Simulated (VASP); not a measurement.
# Ba2Hg (P-3m1) in VASP: relaxation of cell and atoms with PBE

Aim: the relaxation of cell and atoms of Ba2Hg with PBE.

Program: VASP 6.6.1. These are calculated values, not measurements. Logs are shortened: lines on timing, memory, paths and dates and some standing lists are left out, and cuts for length are marked.

### 1 The cell of the first run

It takes space group P-3m1 (No. 164, trigonal). Conventional cell: a = 4.768 Å, b = 4.768 Å, c = 8.116 Å, α = 90.00°, β = 90.00°, γ = 120.00°. Within 4.8 Å of Ba (site symmetry 3m) lie 3 Hg at 3.47 Å and 9 Ba at 4.76 to 4.77 Å. Hg (site symmetry -3m) has 6 Ba at 3.47 Å and 6 Hg at 4.77 Å within 4.8 Å.

The cell was generated, and may not be a known phase.

### 2 Relaxation of cell and atoms, PBE

INCAR reads:

```
PREC = Accurate ; ENCUT = 600
EDIFF = 1E-6 ; ISMEAR = 0
SIGMA = 0.1 ; LREAL = F
LASPH = T ; NELM = 100
ALGO = Normal ; ISIF = 3
LWAVE = F ; LCHARG = F
GGA = PE ; IBRION = 2
NSW = 100 ; EDIFFG = -0.01
```

KPOINTS reads:

```
regular mesh
0
Gamma
  12 12 6
```

POSCAR reads:

```
Ba2Hg
1.0
    4.7682803148      0.0000000000      0.0000000000
   -2.3841401574      4.1294518850      0.0000000000
    0.0000000000      0.0000000000      8.1155207493
Ba Hg
2 1
Direct
    0.3333333333      0.6666666667      0.2604903406
    0.6666666667      0.3333333333      0.7395096594
    0.0000000000      0.0000000000      0.0000000000
```

Potentials or basis: VASP PAW PBE potentials, release 64 (Ba_sv, Hg).

The run is started by

```bash
$ cat potpaw_PBE.64/Ba_sv/POTCAR potpaw_PBE.64/Hg/POTCAR > POTCAR
$ mpirun -np 1 vasp_std > vasp.out
```

OUTCAR:

```text
PREC = Accurate
   ENCUT = 600
   EDIFF = 1E-6
   ISMEAR = 0
   LREAL = F
   LASPH = T
   NELM = 100
   ISIF = 3
   GGA = PE
   IBRION = 2
   NSW = 100
   EDIFFG = -0.01

 ion  position               nearest neighbor table
   1  0.333  0.667  0.260-   3 3.47   3 3.47   3 3.47
   2  0.667  0.333  0.740-   3 3.47   3 3.47   3 3.47
   3  0.000  0.000  0.000-   1 3.47   2 3.47   2 3.47   1 3.47   2 3.47   1 3.47

  LATTYP: Found a hexagonal cell.
 ALAT       =     4.7682803148
 C/A-ratio  =     1.7019806332

  Lattice vectors:

 A1 = (   4.7682803148,   0.0000000000,   0.0000000000)
 A2 = (  -2.3841401574,   4.1294518850,   0.0000000000)
 A3 = (   0.0000000000,   0.0000000000,   8.1155207493)

Analysis of symmetry for initial positions (statically):
=====================================================================
 Subroutine PRICEL returns:
 Original cell was already a primitive cell.

 Routine SETGRP: Setting up the symmetry group for a
 hexagonal supercell.

 Subroutine GETGRP returns: Found 12 space group operations
 (whereof 12 operations were pure point group operations)
 out of a pool of 24 trial point group operations.

The static configuration has the point symmetry D_3d.

Analysis of symmetry for dynamics (positions and initial velocities):
=====================================================================
 Subroutine PRICEL returns:
 Original cell was already a primitive cell.

 Routine SETGRP: Setting up the symmetry group for a
 hexagonal supercell.

 Subroutine GETGRP returns: Found 12 space group operations
 (whereof 12 operations were pure point group operations)
 out of a pool of 24 trial point group operations.

The dynamic configuration has the point symmetry D_3d.

 Subroutine INISYM returns: Found 12 space group operations
 (whereof 12 operations are pure point group operations),
 and found     1 'primitive' translations

----------------------------------------------------------------------------------------

                                     Primitive cell

  volume of cell :     159.7977

  direct lattice vectors                    reciprocal lattice vectors
     4.768280315  0.000000000  0.000000000     0.209719214  0.121081445  0.000000000
    -2.384140157  4.129451885  0.000000000     0.000000000  0.242162889  0.000000000
[... 89 lines left out ...]
   EDIFFG = -.1E-01   stopping-criterion for IOM
   NSW    =    100    number of steps for IOM
   IBRION =      2    ionic relax: 0-MD 1-quasi-New 2-CG
   NFREE  =      1    steps in history (QN), initial steepest desc. (CG)
   ISIF   =      3    stress and relaxation
   ISYM   =      2    0-nonsym 1-usesym 2-fastsym
   POTIM  = 0.5000    time-step for ionic-motion
   TEBEG  =    0.0;   TEEND  =   0.0 temperature during run
   PSTRESS=    0.0 pullay stress
   NELECT =      32.0000    total number of electrons
   NUPDOWN=      -1.0000    fix difference up-down
   EMIN   =  10.00;   EMAX   =-10.00  energy-range for DOS
   EFERMI =   0.00;   METHOD = LEGACY
   ISMEAR =     0;   SIGMA  =   0.10  broadening in eV -4-tet -1-fermi 0-gaus
   EFERMI_NEDOS =   21; number of points for ismear=-14 and -15
   IALGO  =     38    algorithm
   IMIX   =      4    mixing-type and parameters
     AMIX     =   0.40;   BMIX     =  1.00
     AMIX_MAG =   1.60;   BMIX_MAG =  1.00
  volume/ion in A,a.u.               =      53.27       359.46
  Fermi-wavevector in a.u.,A,eV,Ry     =   0.957785  1.809951 12.481329  0.917352
  Thomas-Fermi vector in A             =   2.086834
   LORBIT       =      0    0 simple, 1 ext, 2 COOP (PROOUT), +10 PAW based schemes
   GGA     = PE    functional components
   LHFCALC =     F    Hartree Fock is set to
   AEXX    =    0.0000 exact exchange contribution
   IVDW    =     0    specifies the selected vdW correction
   LEPSILON=     F    determine dielectric tensor
   LRPA    =     F    only Hartree local field effects (RPA)
 conjugate gradient relaxation of ions
 non-spin polarized calculation
 Gauss-broadening in eV      SIGMA  =   0.10
  energy-cutoff  :      600.00
  volume of cell :      159.80
 maximum number of plane-waves:      5396
 NGX is ok and might be reduce to    40
   NGX = 19   NGY = 19   NGZ = 33

--------------------------------------- Ionic step        1  -------------------------------------------

 number of electron      31.9999999 magnetization

 Free energy of the ion-electron system (eV)
  ---------------------------------------------------
  ext. energy  EPLUGINS =         0.00000000
  ---------------------------------------------------
  free energy    TOTEN  =        -4.77585262 eV

  energy without entropy =       -4.74847597  energy(sigma->0) =       -4.76216429

------------------------ aborting loop because EDIFF is reached ----------------------------------------

  FORCE on cell =-STRESS in cart. coord.  units (eV):
  Direction    XX          YY          ZZ          XY          YZ          ZX
  --------------------------------------------------------------------------------------
  -------------------------------------------------------------------------------------
  Total        0.0916414      0.0916414      0.1776208      0.0000000      0.0000000      0.0000000
  in kB        0.9188222      0.9188222      1.7808766      0.0000000      0.0000000      0.0000000
  external PRESSURE =       1.2061737 kB  Pullay stress =       0.0000000 kB
[... 246 lines left out ...]
--------------------------------------- Ionic step        8  -------------------------------------------

 number of electron      31.9999998 magnetization

 Free energy of the ion-electron system (eV)
  ---------------------------------------------------
  ext. energy  EPLUGINS =         0.00000000
  ---------------------------------------------------
  free energy    TOTEN  =        -4.77708745 eV

  energy without entropy =       -4.74997672  energy(sigma->0) =       -4.76353208

 E-fermi :   1.6093     XC(G=0):  -7.6169

 val. band max:        1.6053914969   @ k =   0.4167  -0.0000   0.0000
 cond. band min:       1.6131263221   @ k =   0.5000   0.0000   0.1667
 fundamental gap:      0.0077348252
 Fermi energy:         1.6093197501

 k-point     1 :       0.0000    0.0000    0.0000
  band No.  band energies     occupation
      1     -27.3638      2.00000
      2     -27.3522      2.00000
      3     -12.6770      2.00000
      4     -12.4696      2.00000
      5     -12.4696      2.00000
      6     -12.4596      2.00000
[... 541 lines left out ...]
     19       2.8631      0.00000
     20       3.2166      0.00000

 [... further k-points ...]
[... 5 lines left out ...]
  --------------------------------------------------------------------------------------
  -------------------------------------------------------------------------------------
  Total       -0.0007750     -0.0007750     -0.0044462      0.0000000      0.0000000      0.0000000
  in kB       -0.0076835     -0.0076835     -0.0440795      0.0000000      0.0000000      0.0000000
  external PRESSURE =      -0.0198155 kB  Pullay stress =       0.0000000 kB
[... 18 lines left out ...]
  FREE ENERGIE OF THE ION-ELECTRON SYSTEM (eV)
  ---------------------------------------------------
  free  energy   TOTEN  =        -4.7770874457 eV

  energy  without entropy=       -4.7499767230  energy(sigma->0) =       -4.76353208

 reached required accuracy - stopping structural energy minimisation
```

OSZICAR:

```text
N       E                     dE             d eps       ncg     rms          rms(c)
DAV:   1     0.267209497530E+03    0.26721E+03   -0.14714E+04  4000   0.151E+03
DAV:   2     0.162229493156E+02   -0.25099E+03   -0.24260E+03  5656   0.306E+02
DAV:   3    -0.426145438989E+01   -0.20484E+02   -0.19983E+02  4984   0.885E+01
[... 62 lines left out ...]
DAV:   3    -0.477716246434E+01    0.43074E-03   -0.63559E-04  5112   0.170E-01    0.515E-02
DAV:   4    -0.477708396066E+01    0.78504E-04   -0.18174E-04  4796   0.952E-02    0.159E-02
DAV:   5    -0.477708634074E+01   -0.23801E-05   -0.19649E-05  5524   0.280E-02    0.997E-03
DAV:   6    -0.477708750098E+01   -0.11602E-05   -0.17831E-06  3404   0.913E-03    0.172E-03
DAV:   7    -0.477708744567E+01    0.55309E-07   -0.12900E-07  2124   0.291E-03
   8 F= -.47770874E+01 E0= -.47635321E+01  d E =-.637559E-03
```

Wall time 11 min (1 thread of Intel Xeon 6975P-C (Granite Rapids), shared host); peak memory 0.65 GiB.

What came out:

```
Free energy                           : -4.7771 eV
Relaxed volume                        : 53.87 Å³/atom
Relaxed cell                          : a = 4.767 Å, b = 4.767 Å, c = 8.211 Å, α = 90.00°, β = 90.00°, γ = 120.00°
Space group after relaxing (to 0.1 Å) : P-3m1 (No. 164)
Energy gained by relaxing             : 0.4 meV/atom
Ionic steps                           : 8
Pressure after relaxing               : 0.0 GPa
Band gap on the k mesh                : zero (bands 16 and 17 overlap by 0.46 eV)
```

Forces in eV/Å, atoms in the order of the input:
```
Ba   0.000  0.000 -0.002
Ba   0.000  0.000  0.002
Hg   0.000  0.000  0.000
```

The path:
| step | energy change (eV) | largest force (eV/Å) | pressure (GPa) | volume (Å³) |
| --- | --- | --- | --- | --- |
| 1 | 0.0000 | 0.0177 | 0.12 | 159.80 |
| 2 | -0.0005 | 0.0270 | 0.05 | 160.73 |
| 3 | -0.0006 | 0.0353 | -0.05 | 161.55 |
| 4 | -0.0006 | 0.0328 | -0.02 | 161.32 |
| 5 | -0.0008 | 0.0282 | -0.02 | 161.36 |
| 6 | -0.0011 | 0.0139 | -0.01 | 161.49 |
| 7 | -0.0011 | 0.0123 | 0.01 | 161.74 |
| 8 | -0.0012 | 0.0021 | 0.00 | 161.61 |

Final structure:
```cif
data_structure
_symmetry_space_group_name_H-M 'P 1'
_symmetry_Int_Tables_number 1
_cell_length_a 4.7671
_cell_length_b 4.7671
_cell_length_c 8.2113
_cell_angle_alpha 90.000
_cell_angle_beta 90.000
_cell_angle_gamma 120.000
_cell_volume 161.61
loop_
_atom_site_label
_atom_site_type_symbol
_atom_site_fract_x
_atom_site_fract_y
_atom_site_fract_z
_atom_site_occupancy
Ba1 Ba 0.33333 0.66667 0.25864 1
Ba2 Ba 0.66667 0.33333 0.74136 1
Hg1 Hg 0.00000 0.00000 0.00000 1
```

Caveat: spin-orbit coupling is left out, which moves the levels of the heavy elements.
